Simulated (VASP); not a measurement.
Given:

```yaml
crystal:
  lattice:
    - [1.92143, -3.32802, 0.00000]
    - [1.92143, 3.32802, 0.00000]
    - [0.00000, 0.00000, 6.52944]
  atoms:
    - { symbol: Sn, position: [0.00000, 0.00000, 0.00000] }
    - { symbol: Se, position: [0.33333, 0.66667, 0.24114] }
    - { symbol: Se, position: [0.66667, 0.33333, 0.75886] }
```

These are r2SCAN meta-GGA, VASP's PBE PAW potentials (set 64) (plane waves; VASP) values and carry that method's errors. Numerical set-up: 520 eV cut-off, 8×8×4 Γ-centred mesh, tetrahedra with Blöchl corrections, potentials Sn_d Se.

Besides the self-consistent run on the mesh, the job computes bands along the high-symmetry lines Γ–M–K–Γ–A–L–H–A, L–M and H–K, with 6 points per segment. The core time covers both.

Task: The job: SnSe2 (1T layered), 3 atoms, r2SCAN, static run, 520 eV, 8×8×4 Γ-centred mesh. Roughly how much core time does it take on a busy server core?

Result: About 5 core-minutes (one run on a shared machine, a rough figure). The mesh had 35 irreducible k-points, and the run had 17 bands, up to 2273 plane waves and 23 electronic steps.

The compound is SnSe2 in the 1T layered structure. It was relaxed first, which changed the volume by +8 %.
